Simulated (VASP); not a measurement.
# AlBPN in VASP: settings compared

The runs below take AlBPN through single point, with PBEsol, HSE06.

Program: VASP 6.6.1. These are calculated values, not measurements. Logs are shortened: lines on timing, memory, paths and dates and some standing lists are left out, and cuts for length are marked.

## Step 1: The cell of the first run

The cell holds a slab with vacuum, 4 atoms: a = 3.152 Å, b = 3.152 Å, c = 30.100 Å, α = 90.00°, β = 90.00°, γ = 120.00°.

## Step 2: Single point, PBEsol

Contents of INCAR:

```
SYSTEM = AlBPN
PREC = Accurate ; ENCUT = 520
EDIFF = 1E-6 ; ISMEAR = 0
SIGMA = 0.01 ; LREAL = .False.
LASPH = .True. ; NELM = 60
ALGO = Normal ; ISIF = 2
LWAVE = .False. ; LCHARG = .False.
LDIPOL = .True. ; IDIPOL = 3
DIPOL = 0.5 0.5 0.500 ; GGA = PS
NBANDS = 16 ; LUSENCCL = .False.
```

Contents of KPOINTS:

```
Automatic mesh
0
Gamma
  6 6 1
  0 0 0
```

Contents of POSCAR:

```
AlBPN
1.0
    3.1516219572      0.0000000000      0.0000000000
   -1.5758109786      2.7293846781      0.0000000000
    0.0000000000      0.0000000000     30.1000000000
Al N B P
1 1 1 1
Direct
    0.3333333333      0.6666666667      0.4429953100
    0.6666666667      0.3333333333      0.4423677950
    0.6666666667      0.3333333333      0.5566020720
    0.0000000000      0.0000000000      0.5576322050
```

Potentials or basis: VASP PAW PBE potentials, release 64 (Al, N, B, P).

Command:

```sh
$ cat potpaw_PBE.64/Al/POTCAR potpaw_PBE.64/N/POTCAR potpaw_PBE.64/B/POTCAR potpaw_PBE.64/P/POTCAR > POTCAR
$ mpirun -np 1 vasp_std > vasp.out
```

OUTCAR:

```text
SYSTEM = AlBPN
   PREC = Accurate
   ENCUT = 520
   EDIFF = 1E-6
   ISMEAR = 0
   LREAL = .False.
   LASPH = .True.
   NELM = 60
   ISIF = 2
   GGA = PS

 ion  position               nearest neighbor table
   1  0.333  0.667  0.443-   2 1.82   2 1.82   2 1.82
   2  0.667  0.333  0.442-   1 1.82   1 1.82   1 1.82
   3  0.667  0.333  0.557-   4 1.82   4 1.82   4 1.82
   4  0.000  0.000  0.558-   3 1.82   3 1.82   3 1.82

  LATTYP: Found a hexagonal cell.
 ALAT       =     3.1516219572
 C/A-ratio  =     9.5506378648

  Lattice vectors:

 A1 = (   3.1516219572,   0.0000000000,   0.0000000000)
 A2 = (  -1.5758109786,   2.7293846781,   0.0000000000)
 A3 = (   0.0000000000,   0.0000000000,  30.1000000000)

Analysis of symmetry for initial positions (statically):
=====================================================================
 Subroutine PRICEL returns:
 Original cell was already a primitive cell.

 Routine SETGRP: Setting up the symmetry group for a
 hexagonal supercell.

 Subroutine GETGRP returns: Found  6 space group operations
 (whereof  6 operations were pure point group operations)
 out of a pool of 24 trial point group operations.

The static configuration has the point symmetry C_3v.

Analysis of symmetry for dynamics (positions and initial velocities):
=====================================================================
 Subroutine PRICEL returns:
 Original cell was already a primitive cell.

 Routine SETGRP: Setting up the symmetry group for a
 hexagonal supercell.

 Subroutine GETGRP returns: Found  6 space group operations
 (whereof  6 operations were pure point group operations)
 out of a pool of 24 trial point group operations.

The dynamic configuration has the point symmetry C_3v.

 Subroutine INISYM returns: Found  6 space group operations
 (whereof  6 operations are pure point group operations),
 and found     1 'primitive' translations

----------------------------------------------------------------------------------------

                                     Primitive cell

  volume of cell :     258.9199

  direct lattice vectors                    reciprocal lattice vectors
     3.151621957  0.000000000  0.000000000     0.317296939  0.183191473 -0.000000000
    -1.575810979  2.729384678  0.000000000     0.000000000  0.366382946  0.000000000
     0.000000000  0.000000000 30.100000000     0.000000000 -0.000000000  0.033222591

  length of vectors
     3.151621957  3.151621957 30.100000000     0.366382946  0.366382946  0.033222591

  position of ions in fractional coordinates (direct lattice)
     0.333333333  0.666666667  0.442995310
     0.666666667  0.333333333  0.442367795
     0.666666667  0.333333333  0.556602072
     0.000000000  0.000000000  0.557632205

  ion indices of the primitive-cell ions
   primitive index   ion index
                 1           1
                 2           2
                 3           3
                 4           4

----------------------------------------------------------------------------------------

 KPOINTS: Automatic mesh

Automatic generation of k-mesh.
 Grid dimensions read from file:
 generate k-points for:    6    6    1

 Generating k-lattice:

  Cartesian coordinates                     Fractional coordinates (reciprocal lattice)
     0.052882823  0.030531912 -0.000000000     0.166666667  0.000000000  0.000000000
     0.000000000  0.061063824  0.000000000     0.000000000  0.166666667  0.000000000
     0.000000000 -0.000000000  0.033222591     0.000000000  0.000000000  1.000000000

  Length of vectors
     0.061063824  0.061063824  0.033222591

  Shift w.r.t. Gamma in fractional coordinates (k-lattice)
     0.000000000  0.000000000  0.000000000

 Subroutine IBZKPT returns following result:
 ===========================================

 Found      7 irreducible k-points:

 Following reciprocal coordinates:
            Coordinates               Weight
  0.000000  0.000000  0.000000      1.000000
  0.166667  0.000000  0.000000      6.000000
  0.333333  0.000000  0.000000      6.000000
  0.500000  0.000000  0.000000      3.000000
  0.166667  0.166667  0.000000      6.000000
  0.333333  0.166667  0.000000     12.000000
  0.333333  0.333333  0.000000      2.000000
   k-points           NKPTS =      7   k-points in BZ     NKDIM =      7   number of bands    NBANDS=     16
   number of dos      NEDOS =    301   number of ions     NIONS =      4
   total plane-waves  NPLWV = 129024
   dimension x,y,z NGX =    24 NGY =   24 NGZ =  224
   dimension x,y,z NGXF=    48 NGYF=   48 NGZF=  448
   ions per type =               1   1   1   1
   NGX,Y,Z   is equivalent  to a cutoff of  12.66, 12.66, 12.37 a.u.
   NGXF,Y,Z  is equivalent  to a cutoff of  25.32, 25.32, 24.74 a.u.
 SYSTEM =  AlBPN
   PREC   = accura    normal or accurate (medium, high low for compatibility)
   ISTART =      0    job   : 0-new  1-cont  2-samecut
   ICHARG =      2    charge: 1-file 2-atom 10-const
   ISPIN  =      1    spin polarized calculation?
   LNONCOLLINEAR =      F non collinear calculations
   LSORBIT =      F    spin-orbit coupling
   LASPH  =      T    aspherical Exc in radial PAW
   ENCUT  =  520.0 eV  38.22 Ry    6.18 a.u.   5.86  5.86 55.97*2*pi/ulx,y,z
   NELM   =     60;   NELMIN=  2; NELMDL= -5     # of ELM steps
   EDIFF  = 0.1E-05   stopping-criterion for ELM
   LREAL  =      F    real-space projection
   EDIFFG = 0.1E-04   stopping-criterion for IOM
   NSW    =      0    number of steps for IOM
   IBRION =     -1    ionic relax: 0-MD 1-quasi-New 2-CG
   NFREE  =      0    steps in history (QN), initial steepest desc. (CG)
   ISIF   =      2    stress and relaxation
   ISYM   =      2    0-nonsym 1-usesym 2-fastsym
   POTIM  = 0.5000    time-step for ionic-motion
   TEBEG  =    0.0;   TEEND  =   0.0 temperature during run
   PSTRESS=    0.0 pullay stress
   NELECT =      16.0000    total number of electrons
   NUPDOWN=      -1.0000    fix difference up-down
   EMIN   =  10.00;   EMAX   =-10.00  energy-range for DOS
   EFERMI =   0.00;   METHOD = LEGACY
   ISMEAR =     0;   SIGMA  =   0.01  broadening in eV -4-tet -1-fermi 0-gaus
   EFERMI_NEDOS =   21; number of points for ismear=-14 and -15
   IALGO  =     38    algorithm
   IMIX   =      4    mixing-type and parameters
     AMIX     =   0.40;   BMIX     =  1.00
     AMIX_MAG =   1.60;   BMIX_MAG =  1.00
  volume/ion in A,a.u.               =      64.73       436.82
  Fermi-wavevector in a.u.,A,eV,Ry     =   0.647232  1.223090  5.699599  0.418909
  Thomas-Fermi vector in A             =   1.715472
   LORBIT       =      0    0 simple, 1 ext, 2 COOP (PROOUT), +10 PAW based schemes
   GGA     = PS    functional components
   LHFCALC =     F    Hartree Fock is set to
   AEXX    =    0.0000 exact exchange contribution
   IVDW    =     0    specifies the selected vdW correction
   LEPSILON=     F    determine dielectric tensor
   LRPA    =     F    only Hartree local field effects (RPA)
 non-spin polarized calculation
 Gauss-broadening in eV      SIGMA  =   0.01
  energy-cutoff  :      520.00
  volume of cell :      258.92
 maximum number of plane-waves:      7008
 NGX is ok and might be reduce to    24
   NGX = 11   NGY = 11   NGZ =111

 dipolmoment           0.000000      0.000000     -0.000387 electrons x Angstroem

 number of electron      16.0000001 magnetization

 dipolmoment           0.000000      0.000000      0.006122 electrons x Angstroem

 Free energy of the ion-electron system (eV)
  ---------------------------------------------------
  ext. energy  EPLUGINS =         0.00000000
  ---------------------------------------------------
  free energy    TOTEN  =       -27.13984817 eV

  energy without entropy =      -27.13984817  energy(sigma->0) =      -27.13984817

 E-fermi :  -3.0445     XC(G=0):  -2.5176

 val. band max:       -3.0876567823   @ k =   0.3333   0.3333   0.0000
 cond. band min:      -2.0799039388   @ k =   0.3333   0.3333   0.0000
 fundamental gap:      1.0077528435
 Fermi energy:        -3.0444873348

 k-point     1 :       0.0000    0.0000    0.0000
  band No.  band energies     occupation
      1     -17.1974      2.00000
      2     -16.9499      2.00000
      3      -7.7689      2.00000
      4      -5.4575      2.00000
      5      -4.6355      2.00000
      6      -4.6355      2.00000
[... 8 lines left out ...]
     15       2.3770      0.00000
     16       3.0496      0.00000

 k-point     2 :       0.1667    0.0000    0.0000
  band No.  band energies     occupation
      1     -16.8763      2.00000
      2     -16.5481      2.00000
      3      -7.3025      2.00000
      4      -6.4724      2.00000
      5      -5.5299      2.00000
      6      -5.3577      2.00000
[... 8 lines left out ...]
     15       3.4052      0.00000
     16       3.5127      0.00000

 k-point     3 :       0.3333    0.0000    0.0000
  band No.  band energies     occupation
      1     -16.1756      2.00000
      2     -15.3246      2.00000
      3      -9.5904      2.00000
      4      -7.5075      2.00000
      5      -6.3534      2.00000
      6      -5.8828      2.00000
[... 8 lines left out ...]
     15       4.3694      0.00000
     16       4.7724      0.00000

 k-point     4 :       0.5000    0.0000    0.0000
  band No.  band energies     occupation
      1     -15.7567      2.00000
      2     -14.0499      2.00000
      3     -11.5879      2.00000
      4      -8.3910      2.00000
      5      -6.7387      2.00000
      6      -5.0128      2.00000
[... 8 lines left out ...]
     15       6.1684      0.00000
     16       6.3863      0.00000

 k-point     5 :       0.1667    0.1667    0.0000
  band No.  band energies     occupation
      1     -16.3671      2.00000
      2     -15.7213      2.00000
      3      -8.3329      2.00000
      4      -6.9694      2.00000
      5      -6.8658      2.00000
      6      -6.2660      2.00000
[... 8 lines left out ...]
     15       3.8439      0.00000
     16       4.0004      0.00000

 k-point     6 :       0.3333    0.1667    0.0000
  band No.  band energies     occupation
      1     -15.7755      2.00000
      2     -14.2429      2.00000
      3     -10.7457      2.00000
      4      -8.0812      2.00000
      5      -7.9161      2.00000
      6      -5.8181      2.00000
[... 8 lines left out ...]
     15       5.6762      0.00000
     16       5.9016      0.00000

 k-point     7 :       0.3333    0.3333    0.0000
  band No.  band energies     occupation
      1     -15.5664      2.00000
      2     -13.3564      2.00000
      3     -11.0464      2.00000
      4      -9.6262      2.00000
      5      -7.4012      2.00000
      6      -7.1668      2.00000
[... 8 lines left out ...]
     15       6.1282      0.00000
     16       6.3941      0.00000

------------------------ aborting loop because EDIFF is reached ----------------------------------------

 vacuum level on the upper side and lower side of the slab       (xc-potential included)         0.056        -0.072

  FORCE on cell =-STRESS in cart. coord.  units (eV):
  Direction    XX          YY          ZZ          XY          YZ          ZX
  --------------------------------------------------------------------------------------
  -------------------------------------------------------------------------------------
  Total        0.5760607      0.5760607      0.1895149      0.0000000     -0.0000000     -0.0000000
  in kB        3.5646216      3.5646216      1.1727045      0.0000000     -0.0000000     -0.0000000
  external PRESSURE =       2.7673159 kB  Pullay stress =       0.0000000 kB

 VOLUME and BASIS-vectors are now :
 -----------------------------------------------------------------------------
  energy-cutoff  :      520.00
  volume of cell :      258.92
      direct lattice vectors                 reciprocal lattice vectors
     3.151621957  0.000000000  0.000000000     0.317296939  0.183191473 -0.000000000
    -1.575810979  2.729384678  0.000000000     0.000000000  0.366382946  0.000000000
     0.000000000  0.000000000 30.100000000     0.000000000 -0.000000000  0.033222591

 POSITION                                       TOTAL-FORCE (eV/Angst)
 -----------------------------------------------------------------------------------
     -0.00000      1.81959     13.33416         0.000000     -0.000000     -0.034818
      1.57581      0.90979     13.31527        -0.000000     -0.000000     -0.026171
      1.57581      0.90979     16.75372        -0.000000     -0.000000      0.016967
      0.00000      0.00000     16.78473        -0.000000      0.000000      0.044022
 -----------------------------------------------------------------------------------
    total drift:                               -0.000001      0.000001     -0.000322

  FREE ENERGIE OF THE ION-ELECTRON SYSTEM (eV)
  ---------------------------------------------------
  free  energy   TOTEN  =       -27.1398481702 eV

  energy  without entropy=      -27.1398481702  energy(sigma->0) =      -27.13984817

 vacuum level on the upper side and lower side of the slab         2.089         1.920
```

It took 27 s on 1 × NVIDIA H100 80GB with 1 thread of AMD EPYC 7R13 (Zen 3), shared host; peak memory 1.4 GiB.

Results:

```yaml
Free_energy: -27.1398 eV
Largest_force: 0.044 eV/Å
Band_gap_on_the_k_mesh: 1.01 eV
```

Forces in eV/Å, atoms in the order of the input:
```
Al   0.000  0.000 -0.035
N    0.000  0.000 -0.026
B    0.000  0.000  0.017
P    0.000  0.000  0.044
```

Levels at points of the mesh, in eV from the valence-band top:
```csv
k point,band 4,band 5,band 6,band 7,band 8,band 9,band 10,band 11,band 12,band 13
"(0.00, 0.00, 0.00)",-2.37,-1.55,-1.55,-1.18,-1.18,2.61,4.39,4.83,4.83,4.99
"(0.50, 0.00, 0.00)",-5.30,-3.65,-1.93,-1.39,-0.55,1.34,2.99,4.88,5.56,7.59
```

Caveat: the PAW data sets were made with another functional, which shifts forces and pressure a little.

## Step 3: Single point, HSE06

POSCAR is that of step 2.

Contents of INCAR.step1:

```
SYSTEM = AlBPN
ALGO = Normal
DIPOL = 0.5 0.5 0.500
EDIFF = 1E-5
ENCUT = 520
GGA = PE
IDIPOL = 3
ISIF = 2
ISMEAR = 0
LASPH = .TRUE.
LCHARG = .FALSE.
LDIPOL = .TRUE.
LREAL = .FALSE.
LUSENCCL = .FALSE.
LWAVE = .TRUE.
NBANDS = 16
NELM = 100
PREC = Accurate
SIGMA = 0.01
```

Contents of INCAR.step2:

```
SYSTEM = AlBPN
ALGO = Normal
DIPOL = 0.5 0.5 0.500
EDIFF = 1E-6
ENCUT = 520
GGA = PE
HFSCREEN = 0.2079
IDIPOL = 3
ISIF = 2
ISMEAR = 0
ISTART = 1
LASPH = .TRUE.
LCHARG = .FALSE.
LDIPOL = .TRUE.
LHFCALC = .TRUE.
LREAL = .FALSE.
LUSENCCL = .FALSE.
LWAVE = .FALSE.
NBANDS = 16
NELM = 100
PREC = Accurate
PRECFOCK = Normal
SIGMA = 0.01
```

Contents of KPOINTS:

```
k-points
0
G
  6 6 1
  0 0 0
```

Potentials or basis: VASP PAW PBE potentials, release 64 (Al, N, B, P).

Command:

```sh
$ cat potpaw_PBE.64/Al/POTCAR potpaw_PBE.64/N/POTCAR potpaw_PBE.64/B/POTCAR potpaw_PBE.64/P/POTCAR > POTCAR
$ cp INCAR.step1 INCAR
$ mpirun -np 1 vasp_std > vasp.out
$ cp INCAR.step2 INCAR
$ mpirun -np 1 vasp_std > vasp.out
```

OUTCAR:

```text
SYSTEM = AlBPN
   EDIFF = 1E-6
   ENCUT = 520
   GGA = PE
   HFSCREEN = 0.2079
   ISIF = 2
   ISMEAR = 0
   ISTART = 1
   LASPH = .TRUE.
   LHFCALC = .TRUE.
   LREAL = .FALSE.
   NELM = 100
   PREC = Accurate
   PRECFOCK = Normal

 ion  position               nearest neighbor table
   1  0.333  0.667  0.443-   2 1.82   2 1.82   2 1.82
   2  0.667  0.333  0.442-   1 1.82   1 1.82   1 1.82
   3  0.667  0.333  0.557-   4 1.82   4 1.82   4 1.82
   4  0.000  0.000  0.558-   3 1.82   3 1.82   3 1.82

  LATTYP: Found a hexagonal cell.
 ALAT       =     3.1516219572
[... 326 lines left out ...]
  -------------------------------------------------------------------------------------
  Total       -0.1066946     -0.1066946      0.5126231     -0.0000000     -0.0000000     -0.0000000
  in kB       -0.6602187     -0.6602187      3.1720747     -0.0000000     -0.0000000     -0.0000000
  external PRESSURE =       0.6172124 kB  Pullay stress =       0.0000000 kB

 VOLUME and BASIS-vectors are now :
 -----------------------------------------------------------------------------
  energy-cutoff  :      520.00
  volume of cell :      258.92
      direct lattice vectors                 reciprocal lattice vectors
     3.151621957  0.000000000  0.000000000     0.317296939  0.183191473 -0.000000000
    -1.575810979  2.729384678  0.000000000     0.000000000  0.366382946  0.000000000
     0.000000000  0.000000000 30.100000000     0.000000000 -0.000000000  0.033222591

 POSITION                                       TOTAL-FORCE (eV/Angst)
 -----------------------------------------------------------------------------------
     -0.00000      1.81959     13.33416         0.000000     -0.000000     -0.156601
      1.57581      0.90979     13.31527         0.000000      0.000000      0.002114
      1.57581      0.90979     16.75372        -0.000000      0.000000      0.058270
      0.00000      0.00000     16.78473        -0.000000      0.000000      0.096217
 -----------------------------------------------------------------------------------
    total drift:                               -0.000001      0.000001     -0.001173

  FREE ENERGIE OF THE ION-ELECTRON SYSTEM (eV)
  ---------------------------------------------------
  free  energy   TOTEN  =       -30.1927166676 eV

  energy  without entropy=      -30.1927166676  energy(sigma->0) =      -30.19271667

 vacuum level on the upper side and lower side of the slab         1.925         1.811
```

OUTCAR.step1:

```text
SYSTEM = AlBPN
   EDIFF = 1E-5
   ENCUT = 520
   GGA = PE
   ISIF = 2
   ISMEAR = 0
   LASPH = .TRUE.
   LREAL = .FALSE.
   NELM = 100
   PREC = Accurate

[... 346 lines left out ...]
      1.57581      0.90979     16.75372        -0.000000     -0.000000      0.048443
      0.00000      0.00000     16.78473         0.000000     -0.000000      0.110353
 -----------------------------------------------------------------------------------
    total drift:                               -0.000001      0.000001     -0.000340

  FREE ENERGIE OF THE ION-ELECTRON SYSTEM (eV)
  ---------------------------------------------------
  free  energy   TOTEN  =       -25.9415628372 eV

  energy  without entropy=      -25.9415628372  energy(sigma->0) =      -25.94156284

 vacuum level on the upper side and lower side of the slab         2.093         1.969
```

OSZICAR.step1:

```text
N       E                     dE             d eps       ncg     rms          rms(c)
DAV:   1     0.117624606202E+03    0.11762E+03   -0.50061E+03   224   0.695E+02
DAV:   2    -0.996904089181E+01   -0.12759E+03   -0.11378E+03   320   0.149E+02
DAV:   3    -0.301107371446E+02   -0.20142E+02   -0.19887E+02   312   0.690E+01
[... 13 lines left out ...]
DAV:  17    -0.259413814398E+02   -0.16297E-03   -0.16794E-05   264   0.179E-02    0.521E-03
DAV:  18    -0.259414822577E+02   -0.10082E-03   -0.58893E-06   248   0.867E-03    0.727E-03
DAV:  19    -0.259415211422E+02   -0.38884E-04   -0.20672E-06   208   0.593E-03    0.141E-03
DAV:  20    -0.259415537692E+02   -0.32627E-04   -0.26133E-06   208   0.494E-03    0.210E-03
DAV:  21    -0.259415628372E+02   -0.90680E-05   -0.30862E-07   248   0.217E-03
   1 F= -.25941563E+02 E0= -.25941563E+02  d E =-.459514E-24
```

It took 7.7 min on 1 × NVIDIA H100 80GB with 1 thread of AMD EPYC 7R13 (Zen 3), shared host; peak memory 1.4 GiB.

Results:

| Property | Result |
| --- | --- |
| Free energy | -30.1927 eV |
| Largest force | 0.157 eV/Å |
| Band gap on the k mesh | 1.49 eV |

Forces in eV/Å, atoms in the order of the input:
```
Al   0.000  0.000 -0.157
N    0.000  0.000  0.002
B    0.000  0.000  0.058
P    0.000  0.000  0.096
```

Caveat: the PAW data sets were made with another functional, which shifts forces and pressure a little.
